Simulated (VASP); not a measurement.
Runs of VASP 6.6.1 on AcP. It takes space group Fm-3m (No. 225, cubic). The conventional cell has a = 6.185 Å, b = 6.185 Å, c = 6.185 Å, α = 90.00°, β = 90.00°, γ = 90.00°. Around Ac (site symmetry m-3m) lie 6 P at 3.09 Å. P (site symmetry m-3m) has 6 Ac at 3.09 Å as nearest neighbours. The cell comes from a database or a generator and needn't be the stable form of this composition.

```tsv
task	cell	k mesh	cutoff (eV)	gap on the mesh (eV)	pressure (GPa)
single point	R-3m, 29.57 Å³/atom	6 × 6 × 6	520	none	(a)
relaxation of shape and atoms at fixed volume	relaxed at fixed volume	8 × 8 × 8	600	none	0.0
single point	R-3m, 29.57 Å³/atom	8 × 8 × 8	520	none	0.0
single point	R-3m, 28.98 Å³/atom	8 × 8 × 8	520	none	1.6
```

Alike in all rows: level LDA; potentials or basis VASP PAW LDA potentials, release 64 (Ac, P); no spin polarisation; smearing gaussian 0.05 eV.

**Question.** Fill in the values left out.

**Answer.** (a) 0.1.

Caveats: spin-orbit coupling is left out, which moves the levels of the heavy elements; the relaxation stopped at its first step, so nothing moved (some runs).

A k mesh can miss the band edges, and the runs leave out spin-orbit coupling on Ac.

A gap of «none» marks a metal or a gap under the smearing width.

Wall-clock times with 2 atoms in the input: LDA single point (3 runs), 19 to 49 s each; LDA cell relaxation, 62 s. They ran on one MPI rank of Intel Xeon Platinum 8559C (Emerald Rapids). Launch command: `mpirun -np 1 vasp_std > vasp.out`. The times give a sense of scale, and aren't a controlled comparison. The hosts were shared, so the times are rough.
